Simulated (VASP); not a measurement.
Method: PBE GGA, VASP's PBE PAW potentials (set 64) (plane waves; VASP).

The input files of a VASP run:

POSCAR:
```
InSb
1
    0.0000000000     3.3121394879     3.3121394879
    3.3121394879     0.0000000000     3.3121394879
    3.3121394879     3.3121394879     0.0000000000
In Sb
1 1
Direct
  0.0000000000   0.0000000000   0.0000000000
  0.2500000000   0.2500000000   0.2500000000
```

KPOINTS:
```
k-points along high-symmetry lines
15
Line-mode
Reciprocal
  0.000000   0.000000   0.000000 ! GAMMA
 -0.500000  -0.500000   0.000000 ! X

 -0.500000  -0.500000   0.000000 ! X
 -0.375000  -0.375000   0.250000 ! U

 -0.375000   0.000000   0.375000 ! K
  0.000000   0.000000   0.000000 ! GAMMA

  0.000000   0.000000   0.000000 ! GAMMA
  0.000000   0.000000   0.500000 ! L

  0.000000   0.000000   0.500000 ! L
 -0.500000  -0.250000   0.250000 ! W

 -0.500000  -0.250000   0.250000 ! W
 -0.500000  -0.500000   0.000000 ! X
```

**INCAR**
```
SYSTEM=InSb
PREC=Accurate; ENCUT=350; LREAL=.FALSE.
LASPH=.TRUE.; ICHARG=11
EDIFF=1E-6; NELM=100; ALGO=Normal
LMAXMIX=4
ISMEAR=0; SIGMA=0.05
GGA=PE
LWAVE=.FALSE.; LCHARG=.FALSE.
```

POTCAR, in this order: In_d Sb (PBE.64 set). Program: vasp_std. Read from the step before: CHGCAR.

The run wrote:

**OSZICAR**
```
       N       E                     dE             d eps       ncg     rms          rms(c)
DAV:   1     0.995568603327E+02    0.99557E+02   -0.65594E+03  2356   0.100E+03
DAV:   2     0.781007052458E+00   -0.98776E+02   -0.96547E+02  2505   0.270E+02
DAV:   3    -0.560677100950E+01   -0.63878E+01   -0.62747E+01  3040   0.785E+01
DAV:   4    -0.577458753499E+01   -0.16782E+00   -0.16756E+00  2950   0.152E+01
DAV:   5    -0.578062080115E+01   -0.60333E-02   -0.60330E-02  3298   0.221E+00
DAV:   6    -0.578081377237E+01   -0.19297E-03   -0.19297E-03  3048   0.354E-01
DAV:   7    -0.578081861946E+01   -0.48471E-05   -0.48475E-05  3373   0.545E-02
DAV:   8    -0.578081868242E+01   -0.62966E-07   -0.62951E-07  1953   0.761E-03
   1 F= -.57808187E+01 E0= -.57792713E+01  d E =-.309477E-02
```

### OUTCAR
```
 val. band max:        4.4350984860   @ k =   0.0000   0.0000   0.0000

 cond. band min:       4.6257092482   @ k =   0.0000   0.0000   0.0357



 k-point     1 :       0.0000    0.0000    0.0000
  band No.  band energies     occupation
      1     -10.0429      2.00000
      2     -10.0429      2.00000
      3     -10.0429      2.00000
      4      -9.9750      2.00000
      5      -9.9750      2.00000
      6      -5.8795      2.00000
      7       3.8682      2.00000
      8       4.4351      1.45920
      9       4.4351      1.45920
     10       4.4351      1.45918
     11       7.3950      0.00000
     12       7.3950      0.00000
     13       7.3950      0.00000

 k-point     2 :      -0.0357   -0.0357    0.0000
  band No.  band energies     occupation
      1     -10.0437      2.00000
      2     -10.0425      2.00000
      3     -10.0425      2.00000
      4      -9.9752      2.00000
      5      -9.9749      2.00000
      6      -5.8654      2.00000
      7       3.5809      2.00000
      8       4.3842      1.95966
      9       4.3842      1.95965
     10       4.7175      0.00000
     11       7.3397      0.00000
     12       7.4643      0.00000
     13       7.4643      0.00000

 k-point     3 :      -0.0714   -0.0714    0.0000
  band No.  band energies     occupation
      1     -10.0463      2.00000
      2     -10.0413      2.00000
      3     -10.0413      2.00000
      4      -9.9757      2.00000
      5      -9.9747      2.00000
      6      -5.8232      2.00000
      7       3.1223      2.00000
      8       4.2455      2.00000
      9       4.2455      2.00000
     10       5.1571      0.00000
     11       7.1966      0.00000
     12       7.6583      0.00000
     13       7.6583      0.00000

 k-point     4 :      -0.1071   -0.1071    0.0000
  band No.  band energies     occupation
      1     -10.0503      2.00000
      2     -10.0393      2.00000
      3     -10.0393      2.00000
      4      -9.9763      2.00000
...
```

The printed band edges don't enclose a gap: at Γ, bands 8 to 10 are degenerate at 4.4351 eV and partly filled, so PBE makes InSb gapless here, though the real compound is a semiconductor. The density is held fixed in this step, so its total energy and stress have no physical meaning. Unless said otherwise, spin-orbit coupling is left out, though it shifts the bands of the heavy elements here.

The compound is InSb in the zinc blende structure. It was relaxed first, which changed the volume by +7 %.
